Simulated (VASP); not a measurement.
# HfCdO3 (Pm-3m) in VASP: relaxation of cell and atoms with PBEsol

Aim: the relaxation of cell and atoms of HfCdO3 with PBEsol.

Program: VASP 6.6.1. These are calculated values, not measurements. Logs are shortened: lines on timing, memory, paths and dates and some standing lists are left out, and cuts for length are marked.

## (1) The cell of the first run

Symmetry: Pm-3m, No. 221, cubic system. The conventional cell has a = 4.200 Å, b = 4.200 Å, c = 4.200 Å, α = 90.00°, β = 90.00°, γ = 90.00°. Hf (site symmetry m-3m) has 12 O at 2.97 Å and 8 Cd at 3.64 Å within 3.9 Å. Cd (site symmetry m-3m) has 6 O at 2.10 Å within 2.8 Å. Within 2.8 Å of O (site symmetry 4/mmm) lie 2 Cd at 2.10 Å.

## (2) Relaxation of cell and atoms, PBEsol

INCAR reads:

```
  ALGO = Normal
  EDIFF = 1E-7
  EDIFFG = -0.03
  ENCUT = 600
  GGA = PS
  GGA_COMPAT = False
  IBRION = 2
  ISIF = 3
  ISMEAR = -1
  LASPH = True
  LCHARG = False
  LREAL = False
  LWAVE = False
  NELM = 120
  NELMIN = 4
  NSW = 80
  PREC = Accurate
  SIGMA = 0.01
```

KPOINTS reads:

```
k-points
0
Gamma
  4 4 4
```

POSCAR reads:

```
HfCdO3
1.0
    4.2000000000      0.0000000000      0.0000000000
    0.0000000000      4.2000000000      0.0000000000
    0.0000000000      0.0000000000      4.2000000000
Hf Cd O
1 1 3
Direct
    0.0000000000      0.0000000000      0.0000000000
    0.5000000000      0.5000000000      0.5000000000
    0.5000000000      0.5000000000      0.0000000000
    0.0000000000      0.5000000000      0.5000000000
    0.5000000000      0.0000000000      0.5000000000
```

Potentials or basis: VASP PAW PBE potentials, release 64 (Hf_pv, Cd, O).

Started as:

```console
$ cat potpaw_PBE.64/Hf_pv/POTCAR potpaw_PBE.64/Cd/POTCAR potpaw_PBE.64/O/POTCAR > POTCAR
$ mpirun -np 1 vasp_std > vasp.out
```

OUTCAR:

```text
EDIFF = 1E-7
   EDIFFG = -0.03
   ENCUT = 600
   GGA = PS
   IBRION = 2
   ISIF = 3
   ISMEAR = -1
   LASPH = True
   LREAL = False
   NELM = 120
   NELMIN = 4
   NSW = 80
   PREC = Accurate

 ion  position               nearest neighbor table
   1  0.000  0.000  0.000-   2 3.64   2 3.64   2 3.64   2 3.64   2 3.64   2 3.64   2 3.64   2 3.64

   2  0.500  0.500  0.500-   3 2.10   4 2.10   5 2.10   3 2.10   5 2.10   4 2.10   1 3.64   1 3.64
                             1 3.64   1 3.64   1 3.64   1 3.64   1 3.64   1 3.64
   3  0.500  0.500  0.000-   2 2.10   2 2.10
   4  0.000  0.500  0.500-   2 2.10   2 2.10
   5  0.500  0.000  0.500-   2 2.10   2 2.10

  LATTYP: Found a simple cubic cell.
 ALAT       =     4.2000000000

  Lattice vectors:

 A1 = (   4.2000000000,   0.0000000000,   0.0000000000)
 A2 = (   0.0000000000,   4.2000000000,   0.0000000000)
 A3 = (   0.0000000000,   0.0000000000,   4.2000000000)

Analysis of symmetry for initial positions (statically):
=====================================================================
 Subroutine PRICEL returns:
 Original cell was already a primitive cell.

 Routine SETGRP: Setting up the symmetry group for a
 simple cubic supercell.

 Subroutine GETGRP returns: Found 48 space group operations
 (whereof 48 operations were pure point group operations)
 out of a pool of 48 trial point group operations.

The static configuration has the point symmetry O_h .

Analysis of symmetry for dynamics (positions and initial velocities):
=====================================================================
 Subroutine PRICEL returns:
 Original cell was already a primitive cell.

 Routine SETGRP: Setting up the symmetry group for a
 simple cubic supercell.

 Subroutine GETGRP returns: Found 48 space group operations
 (whereof 48 operations were pure point group operations)
 out of a pool of 48 trial point group operations.

The dynamic configuration has the point symmetry O_h .

 Subroutine INISYM returns: Found 48 space group operations
 (whereof 48 operations are pure point group operations),
 and found     1 'primitive' translations

----------------------------------------------------------------------------------------

                                     Primitive cell

  volume of cell :      74.0880

  direct lattice vectors                    reciprocal lattice vectors
     4.200000000  0.000000000  0.000000000     0.238095238  0.000000000  0.000000000
     0.000000000  4.200000000  0.000000000     0.000000000  0.238095238  0.000000000
     0.000000000  0.000000000  4.200000000     0.000000000  0.000000000  0.238095238

  length of vectors
     4.200000000  4.200000000  4.200000000     0.238095238  0.238095238  0.238095238

  position of ions in fractional coordinates (direct lattice)
     0.000000000  0.000000000  0.000000000
     0.500000000  0.500000000  0.500000000
     0.500000000  0.500000000  0.000000000
     0.000000000  0.500000000  0.500000000
     0.500000000  0.000000000  0.500000000

  ion indices of the primitive-cell ions
   primitive index   ion index
                 1           1
                 2           2
                 3           3
                 4           4
                 5           5

----------------------------------------------------------------------------------------

 KPOINTS: k-points

Automatic generation of k-mesh.
 Grid dimensions read from file:
 generate k-points for:    4    4    4

 Generating k-lattice:

  Cartesian coordinates                     Fractional coordinates (reciprocal lattice)
     0.059523810  0.000000000  0.000000000     0.250000000  0.000000000  0.000000000
     0.000000000  0.059523810  0.000000000     0.000000000  0.250000000  0.000000000
     0.000000000  0.000000000  0.059523810     0.000000000  0.000000000  0.250000000

  Length of vectors
     0.059523810  0.059523810  0.059523810

  Shift w.r.t. Gamma in fractional coordinates (k-lattice)
     0.000000000  0.000000000  0.000000000

 Subroutine IBZKPT returns following result:
 ===========================================

 Found     10 irreducible k-points:

 Following reciprocal coordinates:
            Coordinates               Weight
  0.000000  0.000000  0.000000      1.000000
  0.250000  0.000000  0.000000      6.000000
  0.500000  0.000000  0.000000      3.000000
  0.250000  0.250000  0.000000     12.000000
  0.500000  0.250000  0.000000     12.000000
  0.500000  0.500000  0.000000      3.000000
  0.250000  0.250000  0.250000      8.000000
  0.500000  0.250000  0.250000     12.000000
  0.500000  0.500000  0.250000      6.000000
  0.500000  0.500000  0.500000      1.000000
   k-points           NKPTS =     10   k-points in BZ     NKDIM =     10   number of bands    NBANDS=     24
   number of dos      NEDOS =    301   number of ions     NIONS =      5
   total plane-waves  NPLWV =  46656
   dimension x,y,z NGX =    36 NGY =   36 NGZ =   36
   dimension x,y,z NGXF=    72 NGYF=   72 NGZF=   72
   ions per type =               1   1   3
   NGX,Y,Z   is equivalent  to a cutoff of  14.25, 14.25, 14.25 a.u.
   NGXF,Y,Z  is equivalent  to a cutoff of  28.50, 28.50, 28.50 a.u.
 SYSTEM =  unknown system
   PREC   = accura    normal or accurate (medium, high low for compatibility)
   ISTART =      0    job   : 0-new  1-cont  2-samecut
   ICHARG =      2    charge: 1-file 2-atom 10-const
   ISPIN  =      1    spin polarized calculation?
   LNONCOLLINEAR =      F non collinear calculations
   LSORBIT =      F    spin-orbit coupling
   LASPH  =      T    aspherical Exc in radial PAW
   ENCUT  =  600.0 eV  44.10 Ry    6.64 a.u.   8.39  8.39  8.39*2*pi/ulx,y,z
   NELM   =    120;   NELMIN=  4; NELMDL= -5     # of ELM steps
   EDIFF  = 0.1E-06   stopping-criterion for ELM
   LREAL  =      F    real-space projection
   EDIFFG = -.3E-01   stopping-criterion for IOM
   NSW    =     80    number of steps for IOM
   IBRION =      2    ionic relax: 0-MD 1-quasi-New 2-CG
   NFREE  =      1    steps in history (QN), initial steepest desc. (CG)
   ISIF   =      3    stress and relaxation
   ISYM   =      2    0-nonsym 1-usesym 2-fastsym
   POTIM  = 0.5000    time-step for ionic-motion
   TEBEG  =    0.0;   TEEND  =   0.0 temperature during run
   PSTRESS=    0.0 pullay stress
   NELECT =      40.0000    total number of electrons
   NUPDOWN=      -1.0000    fix difference up-down
   EMIN   =  10.00;   EMAX   =-10.00  energy-range for DOS
   EFERMI =   0.00;   METHOD = LEGACY
   ISMEAR =    -1;   SIGMA  =   0.01  broadening in eV -4-tet -1-fermi 0-gaus
   EFERMI_NEDOS =   21; number of points for ismear=-14 and -15
   IALGO  =     38    algorithm
   IMIX   =      4    mixing-type and parameters
     AMIX     =   0.40;   BMIX     =  1.00
     AMIX_MAG =   1.60;   BMIX_MAG =  1.00
  volume/ion in A,a.u.               =      14.82        99.99
  Fermi-wavevector in a.u.,A,eV,Ry     =   1.333047  2.519094 24.177756  1.777015
  Thomas-Fermi vector in A             =   2.461935
   LORBIT       =      0    0 simple, 1 ext, 2 COOP (PROOUT), +10 PAW based schemes
   GGA     = PS    functional components
   LHFCALC =     F    Hartree Fock is set to
   AEXX    =    0.0000 exact exchange contribution
   IVDW    =     0    specifies the selected vdW correction
   LEPSILON=     F    determine dielectric tensor
   LRPA    =     F    only Hartree local field effects (RPA)
 conjugate gradient relaxation of ions
 non-spin polarized calculation
  energy-cutoff  :      600.00
  volume of cell :       74.09
 maximum number of plane-waves:      2517
 NGX is ok and might be reduce to    36
   NGX = 17   NGY = 17   NGZ = 17

--------------------------------------- Ionic step        1  -------------------------------------------

 number of electron      40.0000017 magnetization

 Free energy of the ion-electron system (eV)
  ---------------------------------------------------
  ext. energy  EPLUGINS =         0.00000000
  ---------------------------------------------------
  free energy    TOTEN  =       -29.63382711 eV

  energy without entropy =      -29.63319295  energy(sigma->0) =      -29.63351003

------------------------ aborting loop because EDIFF is reached ----------------------------------------

  FORCE on cell =-STRESS in cart. coord.  units (eV):
  Direction    XX          YY          ZZ          XY          YZ          ZX
  --------------------------------------------------------------------------------------
  -------------------------------------------------------------------------------------
  Total       -5.9272080     -5.9272080     -5.9272080      0.0000000      0.0000000     -0.0000000
  in kB     -128.1778187   -128.1778187   -128.1778187      0.0000000      0.0000000     -0.0000000
  external PRESSURE =    -128.1778187 kB  Pullay stress =       0.0000000 kB
[... 24 lines left out ...]
  energy  without entropy=      -29.6331929529  energy(sigma->0) =      -29.63351003

--------------------------------------- Ionic step        2  -------------------------------------------

 number of electron      40.0000010 magnetization

 E-fermi :   5.1370     XC(G=0): -11.8262

 val. band max:        5.1320631631   @ k =   0.5000   0.2500   0.2500
 cond. band min:       5.1466586049   @ k =   0.2500   0.2500   0.0000
 fundamental gap:      0.0145954418
 Fermi energy:         5.1370071546

 k-point     1 :       0.0000    0.0000    0.0000
  band No.  band energies     occupation
      1     -28.9446      2.00000
      2     -28.9446      2.00000
      3     -28.9446      2.00000
      4     -15.0859      2.00000
      5     -13.7966      2.00000
      6     -13.7966      2.00000
[... 295 lines left out ...]
  energy  without entropy=      -29.7387058840  energy(sigma->0) =      -29.74142818

--------------------------------------- Ionic step        3  -------------------------------------------

 number of electron      39.9999987 magnetization

 Free energy of the ion-electron system (eV)
  ---------------------------------------------------
  ext. energy  EPLUGINS =         0.00000000
  ---------------------------------------------------
  free energy    TOTEN  =       -29.94354288 eV

  energy without entropy =      -29.94202458  energy(sigma->0) =      -29.94278373

 E-fermi :   4.1969     XC(G=0): -11.4221

 val. band max:        4.1799373654   @ k =   0.5000   0.5000   0.5000
 cond. band min:       4.2393844610   @ k =   0.2500   0.2500   0.0000
 fundamental gap:      0.0594470956
 Fermi energy:         4.1968612662

 k-point     1 :       0.0000    0.0000    0.0000
  band No.  band energies     occupation
      1     -29.9729      2.00000
      2     -29.9729      2.00000
      3     -29.9729      2.00000
      4     -15.1927      2.00000
      5     -14.0449      2.00000
      6     -14.0449      2.00000
[... 291 lines left out ...]
  FREE ENERGIE OF THE ION-ELECTRON SYSTEM (eV)
  ---------------------------------------------------
  free  energy   TOTEN  =       -29.9435428803 eV

  energy  without entropy=      -29.9420245780  energy(sigma->0) =      -29.94278373

 reached required accuracy - stopping structural energy minimisation
```

Run time: 99 s. Hardware: 1 thread of Intel Xeon 8481C, shared host; peak memory 0.23 GiB.

Results:

- Free energy: -29.9435 eV
- Relaxed volume: 13.41 Å³/atom
- Relaxed cell: a = 4.063 Å, b = 4.063 Å, c = 4.063 Å, α = 90.00°, β = 90.00°, γ = 90.00°
- Space group after relaxing (to 0.1 Å): Pm-3m (No. 221)
- Energy gained by relaxing: 61.9 meV/atom
- Ionic steps: 3
- Pressure after relaxing: -0.1 GPa
- Band gap on the k mesh: zero (bands 20 and 21 overlap by 1.61 eV)

The path:
| step | energy change (eV) | largest force (eV/Å) | pressure (GPa) | volume (Å³) |
| --- | --- | --- | --- | --- |
| 1 | 0.0000 | 0.0000 | -12.82 | 74.09 |
| 2 | -0.1103 | 0.0000 | 13.76 | 62.09 |
| 3 | -0.3097 | 0.0000 | -0.10 | 67.06 |

Final structure:
```xyz
5
Lattice="4.0627 0.0000 0.0000 0.0000 4.0627 0.0000 0.0000 0.0000 4.0627" Properties=species:S:1:pos:R:3 pbc="T T T"
Hf    0.0000    0.0000    0.0000
Cd    2.0314    2.0314    2.0314
O     2.0314    2.0314    0.0000
O     0.0000    2.0314    2.0314
O     2.0314    0.0000    2.0314
```

Levels at points of the mesh, in eV from the Fermi level:
| k point | band 16 | band 17 | band 18 | band 19 | band 20 | band 21 | band 22 | band 23 | band 24 |
| --- | --- | --- | --- | --- | --- | --- | --- | --- | --- |
| (0.00, 0.00, 0.00) | -3.09 | -3.09 | -2.61 | -2.61 | -2.61 | -1.16 | -0.94 | -0.94 | 0.33 |
| (0.50, 0.00, 0.00) | -3.04 | -3.04 | -2.71 | -2.71 | -1.80 | 0.24 | 0.31 | 0.88 | 1.70 |
| (0.50, 0.50, 0.00) | -3.73 | -3.28 | -3.28 | -2.34 | 0.44 | 0.66 | 0.95 | 1.44 | 1.70 |
| (0.50, 0.50, 0.50) | -2.08 | -2.08 | -2.08 | -0.02 | -0.02 | -0.02 | 0.96 | 0.96 | 1.05 |

Caveat: the k points lie up to 0.39 Å⁻¹ apart in the final cell, too coarse for converged energies and pressures of a metal; the PAW data sets were made with another functional, which shifts forces and pressure a little; spin-orbit coupling is left out, which moves the levels of the heavy elements.

The gap in the log of VASP goes by the Fermi energy; the results here count the filled bands.